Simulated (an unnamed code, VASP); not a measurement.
# Cross-check of Si27HC26 (V_C-H) between VASP and the unnamed code, part 2 of 2

One calculation is typed for both programs; each brings its own data sets. How far apart do they land? Of the first pair: The structure shown is the start of the unnamed-code relaxation below; VASP solves that cell, so the two are compared at the walk's first step.

VASP 6.6.1 and the unnamed code.

So far. Step 3 (VASP: single point, r2SCAN, start cell, pair 1): The run ends at a pressure of -12.93 GPa, with forces up to 4.5 eV/Å.

## (6) VASP: single point, r2SCAN, relaxed atoms in a fixed cell, pair 2

Level of this step: r2SCAN, spin-polarised from a ferromagnetic start; plane waves and PAW (Si, C, H) (VASP).

The same cell, functional and mesh now go to VASP, with its own data sets.

Contents of INCAR:

```
SYSTEM = Si27HC26
PREC = Accurate
ENCUT = 580
EDIFF = 1E-06
NELM = 200
ISMEAR = 0
SIGMA = 0.01
LREAL = Auto
ALGO = Normal
METAGGA = R2SCAN
LASPH = .TRUE.
NELECT = 209
NBANDS = 144
ISPIN = 2
MAGMOM = 0 0 0 0 0 0 0 0 0 0 0 0 0 0 0 0 0 0 0 0 0 0 0 0 0 0 0 0.02 0.03 0.04 0.03 0.02 0.01 0.04 0.01 0.04 0.03 0.02 0.01 0.02 0.02 0.01 0.01 0.03 0.04 0.01 0.04 0.01 0.02 0.03 0.04 0.03 0.02 -0
LORBIT = 11
LWAVE = .FALSE.
LCHARG = .FALSE.
ISIF = 2
ISYM = 0
NUPDOWN = 1
GGA_COMPAT = .FALSE.
LMIXTAU = .TRUE.
KPAR = 4
```

Contents of POSCAR:

```
Si27HC26
1.0
    0.0000000000      6.5348887200      6.5348887200
    6.5348887200      0.0000000000      6.5348887200
    6.5348887200      6.5348887200      0.0000000000
Si C H
27 26 1
Direct
    0.9996845670      0.0001969760      0.0006600444
    0.0011111060      0.0014205969      0.3332583638
    0.9996996802      0.0001455697      0.6685340870
    0.0011882265      0.3324554755      0.0021606264
    0.0021306801      0.3326563489      0.3333160826
    0.9985643816      0.3317711564      0.6688186757
    0.9995786400      0.6682913618      0.0005632546
    0.9983570310      0.6682753850      0.3324170385
    0.9984906057      0.6686108195      0.6693849537
    0.3322339047      0.0014443033      0.0021350807
    0.3322421334      0.0025801486      0.3332660670
    0.3315569744      0.9986945567      0.6688192236
    0.3323275873      0.3326640427      0.0031336538
    0.3263376534      0.3263071643      0.3274823775
    0.3207270876      0.3207095636      0.7040890809
    0.3313837293      0.6682772159      0.9994398739
    0.3203710993      0.7040568597      0.3214901748
    0.3309717731      0.6685209383      0.6690560892
    0.6675938629      0.0001203849      0.0006782142
    0.6678014464      0.9986682874      0.3325702458
    0.6684278128      0.9985651911      0.6694791548
    0.6678326129      0.3317377582      0.9996016979
    0.7033113874      0.3206006425      0.3217320660
    0.6681475503      0.3312075003      0.6691551055
    0.6683294380      0.6685909804      0.9995797481
    0.6680264459      0.6685065322      0.3320083339
    0.6664570554      0.6669195756      0.6674684443
    0.0831099914      0.0832716566      0.0841483931
    0.0831856050      0.0833579252      0.4177557427
    0.0829766247      0.0826170311      0.7512097706
    0.0831868693      0.4168699667      0.0842248251
    0.0829683035      0.4177321710      0.4188345934
    0.0821262401      0.4177560996      0.7491626491
    0.0828703877      0.7499471274      0.0840206842
    0.0820042332      0.7483515764      0.4187201589
    0.0826294231      0.7499272178      0.7509848287
    0.4167118911      0.0833540124      0.0842481429
    0.4177856794      0.0828362964      0.4188978840
    0.4177130535      0.0821500233      0.7491884648
    0.4177388200      0.4177212082      0.0841247620
    0.4176713964      0.4177444280      0.7486950312
    0.4176410023      0.7483518715      0.0831148235
    0.4176479967      0.7478793640      0.4187361983
    0.4162883399      0.7494438749      0.7508451355
    0.7501063558      0.0825939329      0.0841178347
    0.7481431489      0.0821185664      0.4187874185
    0.7500060333      0.0824352812      0.7510826835
    0.7481479018      0.4177372814      0.0831851848
    0.7476417482      0.4177450113      0.4187510809
    0.7497485253      0.4158398414      0.7508887741
    0.7499029348      0.7499025620      0.0837528407
    0.7496790263      0.7494328146      0.4174725918
    0.7495392193      0.7494270150      0.7506606544
    0.4059621726      0.4045922815      0.4078901125
```

Contents of KPOINTS:

```
Points of the shifted mesh
8
Reciprocal
 0.2500000000  0.2500000000  0.2500000000 1
 0.2500000000  0.2500000000  0.7500000000 1
 0.2500000000  0.7500000000  0.2500000000 1
 0.2500000000  0.7500000000  0.7500000000 1
 0.7500000000  0.2500000000  0.2500000000 1
 0.7500000000  0.2500000000  0.7500000000 1
 0.7500000000  0.7500000000  0.2500000000 1
 0.7500000000  0.7500000000  0.7500000000 1
```

Potentials, in the order of the species: Si, C and H (PBE family, release 64).

Run with:

```bash
$ mpirun -np 8 vasp_std
```

The program printed:

```text
[banner, memory and clock lines left out]
running    8 mpi-ranks, on    1 nodes
[...]
[... a notice as in an earlier step ...]

 [... a notice as in an earlier step ...]

 LDA part: xc-table for (None), standard interpolation
 POSCAR, INCAR and KPOINTS ok, starting setup
[...]
entering main loop
       N       E                     dE             d eps       ncg     rms          rms(c)
DAV:   1     0.530578486919E+03    0.53058E+03   -0.10427E+05  4608   0.147E+03
DAV:   2    -0.545725080802E+03   -0.10763E+04   -0.10129E+04  5672   0.249E+02
DAV:   3    -0.620721796197E+03   -0.74997E+02   -0.73974E+02  5544   0.612E+01
DAV:   4    -0.622364927463E+03   -0.16431E+01   -0.16354E+01  5608   0.998E+00
DAV:   5    -0.622407265348E+03   -0.42338E-01   -0.42284E-01  5560   0.155E+00BRMIX: very serious problems
 the old and the new charge density differ
 old charge density:   213.00000 new  209.00000
BRMIX: very serious problems
 the old and the new charge density differ
 old charge density:   213.00000 new  209.00000
BRMIX: very serious problems
 the old and the new charge density differ
 old charge density:   213.00000 new  209.00000
BRMIX: very serious problems
 the old and the new charge density differ
 old charge density:   213.00000 new  209.00000
    0.469E+01
DAV:   6    -0.565109829431E+03    0.57297E+02   -0.13502E+02  5280   0.230E+01    0.266E+01
DAV:   7    -0.538403297914E+03    0.26707E+02   -0.10192E+01  5568   0.841E+00    0.105E+01
DAV:   8    -0.542879129425E+03   -0.44758E+01   -0.13300E+01  5152   0.889E+00    0.613E+00
DAV:   9    -0.544295130843E+03   -0.14160E+01   -0.30297E+00  5088   0.508E+00    0.216E+00
[...]
DAV:  22    -0.545917439631E+03    0.57176E-05   -0.44546E-05  5440   0.173E-02    0.674E-02
DAV:  23    -0.545917438371E+03    0.12592E-05   -0.13074E-05  5256   0.917E-03    0.556E-02
DAV:  24    -0.545917439337E+03   -0.96538E-06   -0.15520E-06  2976   0.421E-03
   1 F= -.54591744E+03 E0= -.54591721E+03  d E =-.464864E-03  mag=     1.0000
```

Hardware: 8 MPI ranks of Intel Xeon 6975P-C (Granite Rapids), shared host.

Parts of OUTCAR (step 6):

```text
  FREE ENERGIE OF THE ION-ELECTRON SYSTEM (eV)
  ---------------------------------------------------
  free  energy   TOTEN  =      -545.9174393369 eV

  energy  without entropy=     -545.9169744733  energy(sigma->0) =     -545.91720691

 magnetization (x)
# of ion       s       p       d       tot
------------------------------------------
    1       -0.002   0.002   0.000   0.000
    2       -0.001  -0.001   0.000  -0.001
    3       -0.002   0.001   0.000  -0.001
    4       -0.001  -0.000   0.000  -0.001
    5       -0.001  -0.001   0.000  -0.002
    6       -0.001   0.003   0.000   0.002
    7       -0.002  -0.000   0.000  -0.002
    8       -0.001   0.002   0.000   0.001
    9       -0.001   0.001   0.000  -0.000
   10       -0.001  -0.001   0.000  -0.001
   11       -0.001  -0.000   0.000  -0.001
   12       -0.001   0.003   0.000   0.002
   13       -0.001  -0.001   0.000  -0.002
[...]
--------------------------------------------------
tot          0.006   0.601   0.000   0.607
```

The run ends at a pressure of -12.31 GPa, with forces up to 0.051 eV/Å.

## (7) Comparison

Both answers:

```csv
quantity,unnamed code,VASP,difference
"total moment, fixed by the input (μB)",1.00,1.00,0.00
```

The largest component of a force difference here is 50 meV/Å. VASP's last cycles still show a density residual of 6e-03, so its state may not be settled. The cell carries a charge of +4 e against a uniform background, so its pressure also hangs on how the neutralising background is counted, and in a defect's cell a gap may be the spacing between its levels.

## (8) What came out

```json
{
  "r.m.s. force difference (single point, r2SCAN, start cell, pair 1)": "2.5 % of the r.m.s. force",
  "r.m.s. force difference (single point, r2SCAN, relaxed atoms in a fixed cell, pair 2)": "17 meV/Å"
}
```

**Reading.** The r.m.s. force difference is 17 meV/Å (single point, r2SCAN, relaxed atoms in a fixed cell, pair 2), beyond the 12 meV/Å picked in this series as the mark of a large difference. What causes the difference of the single point, r2SCAN, relaxed atoms in a fixed cell, pair 2 pair stays open here. Such differences can come from data sets, numerical settings and the points named under the comparisons, not from the functional's error against experiment.

[Lines on the potential files, build, host, timing and source positions are cut from VASP's logs without a mark.]

[Logs are printed without paths, hosts, clocks, repeated set-up lines and the standing remarks that a program may print on its own settings, such as how far it seeks lower states.]

[Hosts, paths, dates, database ids (printed as entryN), source tags and the programs' standing remarks are cut or masked in the printed files.]

[VASP runs that did not converge can be left out without a line of their own.]
